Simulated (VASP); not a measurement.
Level of theory: PBE GGA, VASP's PBE PAW potentials (set 64) (plane waves; VASP 6.6.1).

The input files of a VASP run:

### POSCAR
```
Li3Bi
1.0
  0.0000000000   3.3499787876   3.3499787876
  3.3499787876   0.0000000000   3.3499787876
  3.3499787876   3.3499787876   0.0000000000
Li Bi
3 1
direct
  0.7500000000   0.7500000000   0.7500000000
  0.2500000000   0.2500000000   0.2500000000
  0.5000000000   0.5000000000   0.5000000000
  0.0000000000   1.0000000000   1.0000000000
```

### INCAR
```
ALGO = Normal
EDIFF = 1E-6
ENCUT = 500
GGA = PE
ISMEAR = 0
LASPH = .True.
LCHARG = .True.
LMAXMIX = 4
LREAL = .False.
LWAVE = .False.
NELM = 100
PREC = Accurate
SIGMA = 0.05
SYSTEM = Li3Bi
```

### KPOINTS
```
kpoints
0
G
5 5 5
0 0 0
```

POTCAR, in this order: Li_sv Bi_d (PBE.64 set). Program: vasp_std.

Q: Predict the energy per atom (σ→0).

A: 
```yaml
energy per atom (σ→0): -2.942 eV/atom
```

**OSZICAR**
```
...
DAV:   5    -0.118554297841E+02   -0.13474E+00   -0.13474E+00   560   0.633E+00    0.201E+00
DAV:   6    -0.117915848075E+02    0.63845E-01   -0.75421E-02   504   0.357E+00    0.106E+00
DAV:   7    -0.117654934363E+02    0.26091E-01   -0.72636E-02   456   0.291E+00    0.223E-01
DAV:   8    -0.117665797523E+02   -0.10863E-02   -0.10059E-02   512   0.646E-01    0.755E-02
DAV:   9    -0.117666138027E+02   -0.34050E-04   -0.34751E-04   448   0.117E-01    0.472E-02
DAV:  10    -0.117665956664E+02    0.18136E-04   -0.69972E-05   504   0.748E-02    0.915E-03
DAV:  11    -0.117665955822E+02    0.84191E-07   -0.85629E-06   384   0.231E-02
   1 F= -.11766596E+02 E0= -.11766596E+02  d E =-.199825E-13
```

The structure comes from a computed database's Li3Bi entry (Fm-3m); how it stands against other phases isn't given here. It was relaxed first.
